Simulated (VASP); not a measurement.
Computed with PBE GGA, VASP's PBE PAW potentials (set 64) (plane waves; VASP).

A VASP calculation is set up with these files.

INCAR:
```
SYSTEM  =  Al6In2As8
PREC  =  Accurate; ENCUT  =  400; LREAL  =  Auto
LASPH  =  .TRUE.
EDIFF  =  1E-6; NELM  =  100; ALGO  =  Normal
LMAXMIX  =  4
ISMEAR  =  0; SIGMA  =  0.05
GGA  =  PE
IBRION  =  2; NSW  =  60; ISIF  =  3
EDIFFG  =  -0.02
LWAVE  =  .FALSE.; LCHARG  =  .FALSE.
```

### KPOINTS
```
Automatic
0
Gamma
 3 3 3
```

POSCAR:
```
Al6In2As8
1.0
 -0.0007821543   5.8456751340   5.8396648572
  5.8388827030   0.0000000000   5.8388827030
  5.8396648572   5.8456751340  -0.0007821543
Al As In
6 8 2
direct
  0.9998466474   0.0001533526   0.9998466474
  0.0002509421   0.9998590601   0.5000309378
  0.9998466474   0.5001533526   0.9998466474
  0.0002509421   0.4998590601   0.5000309378
  0.5000309378   0.9998590601   0.0002509421
  0.5000309378   0.4998590601   0.0002509421
  0.1249585334   0.1250414666   0.1249585334
  0.1089277289   0.1305021630   0.6300679450
  0.1249585334   0.6250414666   0.1249585334
  0.1089277289   0.6305021630   0.6300679450
  0.6300679450   0.1305021630   0.1089277289
  0.6362312322   0.1137687678   0.6362312322
  0.6300679450   0.6305021630   0.1089277289
  0.6362312322   0.6137687678   0.6362312322
  0.4996860332   0.0003139668   0.4996860332
  0.4996860332   0.5003139668   0.4996860332
```

POTCAR, in this order: Al As In_d (PBE.64 set). Program: vasp_std.

The resulting files:

OSZICAR:
```
       N       E                     dE             d eps       ncg     rms          rms(c)
DAV:   1     0.469273505049E+03    0.46927E+03   -0.28566E+04   816   0.118E+03
DAV:   2    -0.114626124329E+02   -0.48074E+03   -0.46008E+03   920   0.278E+02
DAV:   3    -0.708903119519E+02   -0.59428E+02   -0.58902E+02  1032   0.114E+02
DAV:   4    -0.731927326271E+02   -0.23024E+01   -0.22936E+01  1000   0.250E+01
DAV:   5    -0.733110148346E+02   -0.11828E+00   -0.11820E+00  1264   0.570E+00    0.102E+01
DAV:   6    -0.715863575984E+02    0.17247E+01   -0.34763E+00  1202   0.132E+01    0.593E+00
DAV:   7    -0.713874884108E+02    0.19887E+00   -0.18728E+00  1248   0.478E+00    0.191E+00
DAV:   8    -0.713825680702E+02    0.49203E-02   -0.14478E-01  1192   0.248E+00    0.113E+00
DAV:   9    -0.713886986303E+02   -0.61306E-02   -0.17549E-02  1216   0.992E-01    0.245E-01
DAV:  10    -0.713890992229E+02   -0.40059E-03   -0.38844E-03  1272   0.460E-01    0.148E-01
DAV:  11    -0.713895464478E+02   -0.44722E-03   -0.10454E-03  1008   0.137E-01    0.908E-02
DAV:  12    -0.713895502252E+02   -0.37773E-05   -0.57773E-05  1000   0.370E-02    0.350E-02
DAV:  13    -0.713895560790E+02   -0.58539E-05   -0.11481E-05   952   0.149E-02    0.128E-02
DAV:  14    -0.713895583863E+02   -0.23073E-05   -0.54150E-06   872   0.104E-02    0.755E-03
DAV:  15    -0.713895590465E+02   -0.66018E-06   -0.72147E-07   664   0.478E-03
   1 F= -.71389559E+02 E0= -.71389559E+02  d E =-.713896E+02
       N       E                     dE             d eps       ncg     rms          rms(c)
DAV:   1    -0.713898718215E+02   -0.31344E-03   -0.71752E-02   981   0.878E-01    0.948E-02
DAV:   2    -0.713901422552E+02   -0.27043E-03   -0.30542E-03  1181   0.249E-01    0.419E-02
DAV:   3    -0.713901275243E+02    0.14731E-04   -0.69831E-05  1160   0.671E-02    0.281E-02
DAV:   4    -0.713901200517E+02    0.74726E-05   -0.18760E-05  1293   0.358E-02    0.125E-02
DAV:   5    -0.713901184649E+02    0.15868E-05   -0.22131E-06   704   0.119E-02    0.615E-03
DAV:   6    -0.713901177064E+02    0.75852E-06   -0.24712E-06   781   0.779E-03
   2 F= -.71390118E+02 E0= -.71390118E+02  d E =-.558660E-03
       N       E                     dE             d eps       ncg     rms          rms(c)
DAV:   1    -0.713901236518E+02   -0.51869E-05   -0.24803E-02   973   0.516E-01    0.555E-02
DAV:   2    -0.713902164884E+02   -0.92837E-04   -0.10486E-03  1181   0.147E-01    0.232E-02
DAV:   3    -0.713902114992E+02    0.49892E-05   -0.23738E-05  1160   0.395E-02    0.157E-02
DAV:   4    -0.713902088121E+02    0.26871E-05   -0.58556E-06  1007   0.207E-02    0.769E-03
DAV:   5    -0.713902081000E+02    0.71206E-06   -0.18494E-06   712   0.870E-03
   3 F= -.71390208E+02 E0= -.71390208E+02  d E =-.649054E-03
```

OUTCAR:
```
------------------------ aborting loop because EDIFF is reached ----------------------------------------
  FORCE on cell =-STRESS in cart. coord.  units (eV):
  Direction    XX          YY          ZZ          XY          YZ          ZX
  --------------------------------------------------------------------------------------
  Total       -0.0507241     -0.0871746     -0.0507241      0.0000000      0.0000000     -0.0910932
  in kB       -0.2037548     -0.3501734     -0.2037548      0.0000000      0.0000000     -0.3659143
  external PRESSURE =      -0.2525610 kB  Pullay stress =       0.0000000 kB
  volume of cell :      398.86
      direct lattice vectors                 reciprocal lattice vectors
    -0.000568756  5.844793509  5.841294383    -0.085589133  0.085546221  0.085589133
     5.840725627  0.000000000  5.840725627     0.085605802 -0.085546221  0.085605802
     5.841294383  5.844793509 -0.000568756     0.085589133  0.085546221 -0.085589133
 POSITION                                       TOTAL-FORCE (eV/Angst)
 -----------------------------------------------------------------------------------
      5.84073     11.68891      5.84073        -0.000000      0.004615     -0.000000
      8.75811      2.92398      5.84370        -0.004205      0.002097      0.004205
      8.76109     11.68891      8.76109        -0.000000      0.004615     -0.000000
      5.83775      2.92398      2.92334        -0.004205      0.002097      0.004205
      5.84370      2.92398      8.75811         0.004205      0.002097     -0.004205
      2.92334      2.92398      5.83775         0.004205      0.002097     -0.004205
      1.46018      1.46077      1.46018         0.000000     -0.006031      0.000000
      4.44217      4.32052      1.39855         0.003993     -0.004834     -0.003993
      4.38054      1.46077      4.38054         0.000000     -0.006031      0.000000
      7.36253      4.32052      4.31892         0.003993     -0.004834     -0.003993
      1.39855      4.32052      4.44217        -0.003993     -0.004834      0.003993
      4.38054      7.43770      4.38054        -0.000000      0.002708     -0.000000
      4.31892      4.32052      7.36253        -0.003993     -0.004834      0.003993
      7.30091      7.43770      7.30091        -0.000000      0.002708     -0.000000
      2.92036      5.83716      2.92036        -0.000000      0.004181     -0.000000
      5.84073      5.83716      5.84073        -0.000000      0.004181     -0.000000
 -----------------------------------------------------------------------------------
    total drift:                                0.000003      0.031159      0.000002
  FREE ENERGIE OF THE ION-ELECTRON SYSTEM (eV)
  ---------------------------------------------------
  free  energy   TOTEN  =       -71.3902081000 eV

  energy  without entropy=      -71.3902081000  energy(sigma->0) =      -71.39020810

 reached required accuracy - stopping structural energy minimisation
```
(Selected blocks of OUTCAR.)

CONTCAR:
```
Al6In2As8
   1.00000000000000
    -0.0005687557656965    5.8447935086423266    5.8412943825613448
     5.8407256268956660    0.0000000000000151    5.8407256268956660
     5.8412943825613448    5.8447935086423266   -0.0005687557656965
  Al              As              In
     6     8     2
Direct
     0.9999421099081170    0.0000578900918829    0.9999421099081170
     0.0006943245864207    0.9998641521692748    0.4995773711750315
     0.9999421099081170    0.5000578900918830    0.9999421099081170
     0.0006943245864207    0.4998641521692748    0.4995773711750315
     0.4995773711750315    0.9998641521692748    0.0006943245864207
     0.4995773711750315    0.4998641521692748    0.0006943245864207
     0.1249634637202137    0.1250365362797863    0.1249634637202137
     0.1091035012600275    0.1303959228395298    0.6301046529609181
     0.1249634637202137    0.6250365362797863    0.1249634637202137
     0.1091035012600275    0.6303959228395298    0.6301046529609181
     0.6301046529609181    0.1303959228395298    0.1091035012600275
     0.6362675435965029    0.1137324564034969    0.6362675435965029
     0.6301046529609181    0.6303959228395298    0.1091035012600275
     0.6362675435965029    0.6137324564034971    0.6362675435965029
     0.4993470327927613    0.0006529672072387    0.4993470327927613
     0.4993470327927613    0.5006529672072386    0.4993470327927613
```
